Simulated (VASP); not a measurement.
Method: r2SCAN+rVV10, VASP's PBE PAW potentials (set 64) (plane waves; VASP 6.6.1).

A VASP calculation is set up with these files.

### KPOINTS
```
Automatic mesh
0
Gamma
11 11 4
0 0 0
```

**INCAR**
```
LUSE_VDW=T
NEDOS=601   # DOS grid
PREC=Accurate
ALGO=Normal   # blocked Davidson
NELM=100   # most electronic steps
LWAVE=F
LEFG=T
ENCUT=520
LREAL=F
LORBIT=11   # lm-projected
SYSTEM=C
LMIXTAU=T
ISMEAR=-5   # tetrahedra, Bloechl
LCHARG=F
LASPH=T
METAGGA=R2SCAN
ISIF=2   # forces and stress, cell fixed
EDIFF=1E-7   # SCF stop (eV)
CPARAM=0.0093
BPARAM=11.95
```

**KPOINTS_OPT**
```
k-points along high-symmetry lines
6
Line-mode
Reciprocal
  0.000000   0.000000   0.000000 ! GAMMA
  0.000000   0.500000   0.000000 ! M

  0.000000   0.500000   0.000000 ! M
 -0.333333   0.666667   0.000000 ! K

 -0.333333   0.666667   0.000000 ! K
  0.000000   0.000000   0.000000 ! GAMMA

  0.000000   0.000000   0.000000 ! GAMMA
  0.000000   0.000000   0.500000 ! A

  0.000000   0.000000   0.500000 ! A
  0.000000   0.500000   0.500000 ! L

  0.000000   0.500000   0.500000 ! L
 -0.333333   0.666667   0.500000 ! H

 -0.333333   0.666667   0.500000 ! H
  0.000000   0.000000   0.500000 ! A

  0.000000   0.500000   0.500000 ! L
  0.000000   0.500000   0.000000 ! M

 -0.333333   0.666667   0.500000 ! H
 -0.333333   0.666667   0.000000 ! K
```

File POSCAR:
```
C
1
    1.2284584173    -2.1277519028     0.0000000000
    1.2284584173     2.1277519028     0.0000000000
    0.0000000000     0.0000000000     6.6484920712
C
4
Direct
  0.0000000000   0.0000000000   0.2500000000
  0.0000000000   0.0000000000   0.7500000000
  0.3333330000   0.6666670000   0.2500000000
  0.6666670000   0.3333330000   0.7500000000
```

POTCAR, in this order: C (PBE.64 set). Program: vasp_std.

The run wrote:

### OSZICAR
```
       N       E                     dE             d eps       ncg     rms          rms(c)
DAV:   1     0.447626271508E+02    0.44763E+02   -0.84700E+03  1152   0.126E+03
DAV:   2    -0.413770440166E+02   -0.86140E+02   -0.79455E+02  1656   0.236E+02
DAV:   3    -0.451180434122E+02   -0.37410E+01   -0.37047E+01  1432   0.488E+01
DAV:   4    -0.451617614268E+02   -0.43718E-01   -0.43655E-01  1416   0.612E+00
DAV:   5    -0.451627118849E+02   -0.95046E-03   -0.95028E-03  1432   0.857E-01    0.826E+00
DAV:   6    -0.412079558910E+02    0.39548E+01   -0.20374E+00  1344   0.107E+01    0.605E+00
DAV:   7    -0.376500269583E+02    0.35579E+01   -0.34092E-01  1284   0.652E+00    0.131E+00
DAV:   8    -0.391735421959E+02   -0.15235E+01   -0.11422E+00  1236   0.892E+00    0.136E+00
DAV:   9    -0.399782124848E+02   -0.80467E+00   -0.12545E-01  1348   0.324E+00    0.775E-01
DAV:  10    -0.398027641158E+02    0.17545E+00   -0.14379E-02  1220   0.138E+00    0.629E-01
DAV:  11    -0.392161742269E+02    0.58659E+00   -0.18710E-01  1216   0.450E+00    0.212E-01
DAV:  12    -0.394059224274E+02   -0.18975E+00   -0.29065E-02  1216   0.208E+00    0.157E-01
DAV:  13    -0.394059656828E+02   -0.43255E-04   -0.27359E-04  1504   0.148E-01    0.151E-01
DAV:  14    -0.394196354718E+02   -0.13670E-01   -0.10256E-03  1216   0.418E-01    0.236E-01
DAV:  15    -0.394340382007E+02   -0.14403E-01   -0.44403E-03  1220   0.843E-01    0.114E-01
DAV:  16    -0.394342370887E+02   -0.19889E-03   -0.12885E-04  1460   0.137E-01    0.111E-01
DAV:  17    -0.394342356433E+02    0.14454E-05   -0.13129E-06  1392   0.118E-02    0.112E-01
DAV:  18    -0.394342356548E+02   -0.11521E-07   -0.58773E-07  1364   0.855E-03
   1 F= -.39434236E+02 E0= -.39434236E+02  d E =0.000000E+00
       N       E                     dE             ncg
       N       E                     dE             ncg
```

**OUTCAR**
```
------------------------ aborting loop because EDIFF is reached ----------------------------------------
  FORCE on cell =-STRESS in cart. coord.  units (eV):
  Direction    XX          YY          ZZ          XY          YZ          ZX
  --------------------------------------------------------------------------------------
  Total        0.0760401      0.0760401      0.1188780      0.0000000      0.0000000      0.0000000
  in kB        3.5052474      3.5052458      5.4799614      0.0000000      0.0000000      0.0000000
  external PRESSURE =       4.1634849 kB  Pullay stress =       0.0000000 kB
  volume of cell :       34.76
      direct lattice vectors                 reciprocal lattice vectors
     1.228458417 -2.127751903  0.000000000     0.407014184 -0.234989803  0.000000000
     1.228458417  2.127751903  0.000000000     0.407014184  0.234989803  0.000000000
     0.000000000  0.000000000  6.648492071     0.000000000  0.000000000  0.150410046
 POSITION                                       TOTAL-FORCE (eV/Angst)
 -----------------------------------------------------------------------------------
      0.00000      0.00000      1.66212         0.000000     -0.000000      0.000000
      0.00000      0.00000      4.98637        -0.000000      0.000000      0.000000
      1.22846      0.70925      1.66212         0.000000      0.000000     -0.000000
      1.22846     -0.70925      4.98637        -0.000000     -0.000000      0.000000
 -----------------------------------------------------------------------------------
    total drift:                                0.000000     -0.000000      0.000000
  FREE ENERGIE OF THE ION-ELECTRON SYSTEM (eV)
  ---------------------------------------------------
  free  energy   TOTEN  =       -39.4342356548 eV

  energy  without entropy=      -39.4342356548  energy(sigma->0) =      -39.43423565

 total charge

# of ion       s       p       d       tot
------------------------------------------
    1        0.879   1.783   0.000   2.662
    2        0.879   1.783   0.000   2.662
    3        0.878   1.788   0.000   2.665
    4        0.878   1.788   0.000   2.665
--------------------------------------------------
tot          3.514   7.140   0.000  10.654

 Electric field gradients after diagonalization (V/A^2)
 (convention: |V_zz| > |V_xx| > |V_yy|)
----------------------------------------------------------------------
 ion       V_xx      V_yy      V_zz     asymmetry (V_yy - V_xx)/ V_zz
----------------------------------------------------------------------
   1     -16.994   -16.990    33.984       0.000
   2     -16.994   -16.990    33.984       0.000
   3     -15.795   -15.789    31.584       0.000
   4     -15.795   -15.789    31.584       0.000
```
(Selected blocks of OUTCAR.)

For a metal the tetrahedron method with Blöchl corrections gives inexact stress and forces.

The compound is C in the graphite structure. It was relaxed first.
